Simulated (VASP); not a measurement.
# WS₂: convergence, transport in the constant relaxation-time approximation

WS₂, P6_3/mmc (no. 194), 6 atoms in the cell. PBE, Boltzmann transport, constant relaxation time; PAW potentials W_sv, S (PBE set). VASP 6.6.1.

Wanted: electron mobility at 300 K within 4 %; hole mobility at 300 K within 4 %; Seebeck coefficient under electron doping at 300 K within 3 %; Seebeck coefficient under hole doping at 300 K within 3 %.

POSCAR:
```
WS2
1.0
    3.1800000000      0.0000000000      0.0000000000
   -1.5900000000      2.7539607840      0.0000000000
    0.0000000000      0.0000000000     12.5000000000
W S
2 4
Direct
    0.6666666667      0.3333333333      0.7500000000
    0.3333333333      0.6666666667      0.2500000000
    0.6666666667      0.3333333333      0.3750000000
    0.3333333333      0.6666666667      0.8750000000
    0.6666666667      0.3333333333      0.1250000000
    0.3333333333      0.6666666667      0.6250000000
```

The series start from Dense mesh (KPOINTS_ELPH): 23x23x6; TRANSPORT_NEDOS and ELPH_FERMI_NEDOS together: 2001; Mesh of the SCF: 7x7x2; Cutoff ENCUT (eV): 420; ELPH_NBANDS: 8 empty; ELPH_ISMEAR: -24; PREC: Accurate; KPAR: 4. Each series keeps the choices made before it, and each single choice may use up half of a tolerance.

## Dense mesh (KPOINTS_ELPH)

| Dense mesh (KPOINTS_ELPH) | Electron mobility at 300 K (cm^2/(V s)) | Hole mobility at 300 K (cm^2/(V s)) | Seebeck coefficient under electron doping at 300 K (uV/K) | Seebeck coefficient under hole doping at 300 K (uV/K) | SCF iterations | Time (s) |
|---|---|---|---|---|---|---|
| 10x10x3 | 102 | 49.05 | -705.8 | 561.4 | 20 | 19 |
| 13x13x3 | 74.42 | 50.1 | -702.9 | 596.4 | 20 | 22 |
| 18x18x4 | 49.75 | 46.63 | -738.5 | 613.5 | 20 | 37 |
| 23x23x6 | 43.67 | 40.87 | -756.6 | 618.6 | 20 | 76 |
| 31x31x7 | 37.72 | 34.93 | -760.5 | 626.6 | 20 | 101 |
| 42x42x10 (reference) | 33.98 | 31.45 | -767.7 | 633.9 | 20 | 282 |

Chosen: 42x42x10; the next looser run is off by more than half of the tolerance, so convergence isn't shown beyond this value.

## TRANSPORT_NEDOS and ELPH_FERMI_NEDOS together

| TRANSPORT_NEDOS and ELPH_FERMI_NEDOS together | Electron mobility at 300 K (cm^2/(V s)) | Hole mobility at 300 K (cm^2/(V s)) | Seebeck coefficient under electron doping at 300 K (uV/K) | Seebeck coefficient under hole doping at 300 K (uV/K) | SCF iterations | Time (s) |
|---|---|---|---|---|---|---|
| 51 | 36.48 | 30.17 | -647.5 | 593.9 | 20 | 277 |
| 101 | 33.88 | 31.61 | -713.9 | 617.4 | 20 | 322 |
| 201 | 34.17 | 31.38 | -741.7 | 628 | 20 | 305 |
| 501 | 34.04 | 31.46 | -760.5 | 632.7 | 20 | 291 |
| 1001 | 33.93 | 31.45 | -765.4 | 633.6 | 20 | 324 |
| 2001 | 33.98 | 31.45 | -767.7 | 633.9 | 20 | 282 |
| 5001 (reference) | 34 | 31.44 | -768.6 | 634 | 20 | 529 |

Chosen: 501, the loosest value from which every tighter one stays within half of the tolerance.

## Mesh of the SCF

| Mesh of the SCF | Electron mobility at 300 K (cm^2/(V s)) | Hole mobility at 300 K (cm^2/(V s)) | Seebeck coefficient under electron doping at 300 K (uV/K) | Seebeck coefficient under hole doping at 300 K (uV/K) | SCF iterations | Time (s) |
|---|---|---|---|---|---|---|
| 4x4x1 | 33.86 | 31.46 | -757.2 | 632.6 | 19 | 349 |
| 5x5x2 | 34.07 | 31.46 | -761 | 632.7 | 20 | 358 |
| 7x7x2 | 34.04 | 31.46 | -760.5 | 632.7 | 20 | 291 |
| 10x10x3 | 34.04 | 31.45 | -760.6 | 632.7 | 20 | 389 |
| 13x13x3 (reference) | 34.05 | 31.45 | -760.7 | 632.7 | 20 | 248 |

Chosen: 4x4x1.

## Cutoff ENCUT (eV)

| Cutoff ENCUT (eV) | Electron mobility at 300 K (cm^2/(V s)) | Hole mobility at 300 K (cm^2/(V s)) | Seebeck coefficient under electron doping at 300 K (uV/K) | Seebeck coefficient under hole doping at 300 K (uV/K) | SCF iterations | Time (s) |
|---|---|---|---|---|---|---|
| 300 | 33.85 | 31.45 | -757.4 | 632.7 | 19 | 156 |
| 340 | 33.87 | 31.5 | -757.2 | 632.8 | 17 | 183 |
| 420 (reference) | 33.86 | 31.46 | -757.2 | 632.6 | 19 | 349 |

Chosen: 300.

## ELPH_NBANDS

| ELPH_NBANDS | Electron mobility at 300 K (cm^2/(V s)) | Hole mobility at 300 K (cm^2/(V s)) | Seebeck coefficient under electron doping at 300 K (uV/K) | Seebeck coefficient under hole doping at 300 K (uV/K) | SCF iterations | Time (s) |
|---|---|---|---|---|---|---|
| 2 empty | 33.85 | 31.45 | -757.4 | 632.7 | 19 | 129 |
| 4 empty | 33.85 | 31.45 | -757.4 | 632.7 | 19 | 126 |
| 8 empty | 33.85 | 31.45 | -757.4 | 632.7 | 19 | 156 |
| 16 empty (reference) | 33.85 | 31.45 | -757.4 | 632.7 | 19 | 177 |

Chosen: 2 empty.

## All choices together

| Input | Electron mobility at 300 K (cm^2/(V s)) | Hole mobility at 300 K (cm^2/(V s)) | Seebeck coefficient under electron doping at 300 K (uV/K) | Seebeck coefficient under hole doping at 300 K (uV/K) | Time (s) |
|---|---|---|---|---|---|
| defaults, no KPOINTS_ELPH (naive) | 97.3 | 27.82 | -500 | 555 | 5.1 |
| chosen settings | 33.85 | 31.45 | -757.4 | 632.7 | 129 |
| reference settings throughout | 34 | 31.43 | -768.7 | 634 | 372 |

The chosen settings stay within the tolerance of the reference run, but the reference itself isn't shown to be converged in: Dense mesh (KPOINTS_ELPH), ELPH_ISMEAR.

## The input

INCAR:
```
SYSTEM = WS2
PREC     = Accurate       ! precision mode
ENCUT    = 300            ! plane-wave cutoff, eV
EDIFF    = 1E-8           ! SCF threshold, eV
LREAL    = .FALSE.        ! projectors in reciprocal space
LASPH    = .TRUE.         ! aspherical terms in the spheres
LWAVE    = .FALSE.        ! write WAVECAR
LCHARG   = .FALSE.        ! write CHGCAR
ALGO     = Normal         ! electronic algorithm
NELM     = 100            ! most SCF steps
ISMEAR   = 0              ! smearing method
SIGMA    = 0.01           ! smearing width, eV
EFERMI   = MIDGAP       
GGA      = PE             ! functional
ELPH_MODE= TRANSPORT    
ELPH_SCATTERING_APPROX= CRTA         
TRANSPORT_RELAXATION_TIME= 1E-14        
ELPH_ISMEAR= -24          
ELPH_SELFEN_TEMPS= 200 300 400 600 800
ELPH_SELFEN_CARRIER_DEN= -1e20 -1e19 -1e18 -1e17 1e17 1e18 1e19 1e20
TRANSPORT_NEDOS= 501          
ELPH_FERMI_NEDOS= 501          
KPAR     = 4            
ELPH_NBANDS= 28            
```

KPOINTS:
```
Automatic mesh
0
Gamma
  4 4 1
  0 0 0
```

KPOINTS_ELPH:
```
Automatic mesh
0
Gamma
  42 42 10
  0 0 0
```

Commands:
```
cat potpaw_PBE.64/W_sv/POTCAR potpaw_PBE.64/S/POTCAR > POTCAR
mpirun -np 4 vasp_std > vasp.out
```

Limits: Conductivity, mobility and heat conductivity scale with the typed relaxation time, here the same at all temperatures, so the change of scattering with temperature is missing; runs without spin-orbit coupling miss its shifts and splittings of the band edges, which are large with heavy elements; mobilities and Seebeck coefficients hold at 1e+17 electrons or 1e+17 holes per cm3, the lowest densities typed; the run on default settings misses them and stands at 4e+17 and 2e+16.

The chosen input took VASP 6.6.1 129 s on 4 cores (Intel Xeon 6975P-C (Granite Rapids)), a shared host.
